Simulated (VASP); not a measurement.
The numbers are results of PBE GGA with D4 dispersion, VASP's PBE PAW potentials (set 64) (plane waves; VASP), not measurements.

Input for VASP

### INCAR
```
! general
SYSTEM   =  Yb
PREC     =  Accurate
ENCUT    =  520
LREAL    =  .FALSE.
LASPH    =  .TRUE.

! electronic loop
EDIFF    =  1E-7
NELM     =  100
ALGO     =  Normal
LMAXMIX  =  6

! smearing
ISMEAR   =  -5

! functional
GGA      =  PE
IVDW     =  13

! ions
ISIF     =  2

! output
LWAVE    =  .FALSE.
LCHARG   =  .TRUE.
LORBIT   =  11
NEDOS    =  601
```

**POSCAR**
```
Yb
1
    0.0000000000     2.6687230626     2.6687230626
    2.6687230626     0.0000000000     2.6687230626
    2.6687230626     2.6687230626     0.0000000000
Yb
1
Direct
  0.0000000000   0.0000000000   0.0000000000
```

File KPOINTS:
```
Automatic mesh
0
Gamma
10 10 10
0 0 0
```

POTCAR, in this order: Yb_2 (PBE.64 set). Program: vasp_std.

The 4f electrons are frozen in the core of the lanthanide potential, so the 4f levels are missing from the bands. Yb is treated as divalent, with a filled 4f shell that carries no moment.

Question: Estimate the energy per atom (σ→0), dispersion energy, band gap (on the k-mesh).

Answer: 
```json
{
  "energy per atom (σ→0)": "-158.2 kJ/mol-atom",
  "dispersion_energy": "-0.181 eV",
  "band gap (on the k-mesh)": "none (metal, semimetal or under 0.01 eV)"
}
```

**OSZICAR**
```
...
DAV:   5    -0.144511049284E+01   -0.35472E-06   -0.35472E-06  1088   0.966E-03    0.805E+00
DAV:   6    -0.145390750547E+01   -0.87970E-02   -0.10407E-03   920   0.305E-01    0.482E+00
DAV:   7    -0.145891708189E+01   -0.50096E-02   -0.22639E-03   928   0.471E-01    0.489E-02
DAV:   8    -0.145892919291E+01   -0.12111E-04   -0.47634E-05   864   0.684E-02    0.174E-02
DAV:   9    -0.145893686807E+01   -0.76752E-05   -0.62164E-06  1008   0.248E-02    0.319E-03
DAV:  10    -0.145893725683E+01   -0.38876E-06   -0.18997E-06   800   0.110E-02    0.246E-03
DAV:  11    -0.145893728530E+01   -0.28474E-07   -0.76767E-08   624   0.251E-03
   1 F= -.16401305E+01 E0= -.16401305E+01  d E =0.000000E+00
```

The compound is Yb in the fcc structure. It was relaxed first, which changed the volume by -8 %.
